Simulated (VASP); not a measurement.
Consider the following.

```
CsBr
1.0
    4.32562     0.00000     0.00000
    0.00000     4.32562     0.00000
    0.00000     0.00000     4.32562
Cs Br
1 1
Direct
  0.00754   0.99201   0.99351
  0.49246   0.50799   0.50649
```

Method: PBE GGA, VASP's PBE PAW potentials (set 64) (plane waves; VASP). Numerical set-up: 300 eV cut-off, 4×4×4 Γ-centred mesh, Gaussian smearing of 0.020 eV, potentials Cs_sv Br.

At this cut-off the stress carries a Pulay error, which pulls relaxed volumes low.

**Question.** Which forces act on the atoms, in eV/Å?

**Answer.** 
```
atom      Fx      Fy      Fz
----  ------  ------  ------
Cs1   -0.051   0.054   0.044
Br2    0.051  -0.054  -0.044
```

**Question.** Give the stress tensor in GPa (positive for a compressed cell).

**Answer.** 
```
 0.67  -0.04  -0.03
-0.04   0.67   0.03
-0.03   0.03   0.67
```
The pressure is its mean diagonal, 0.67 GPa.

The structure comes from a computed database's CsBr entry; how it stands against other phases isn't given here. The cell was not relaxed at this level, atoms are displaced from their ideal sites.
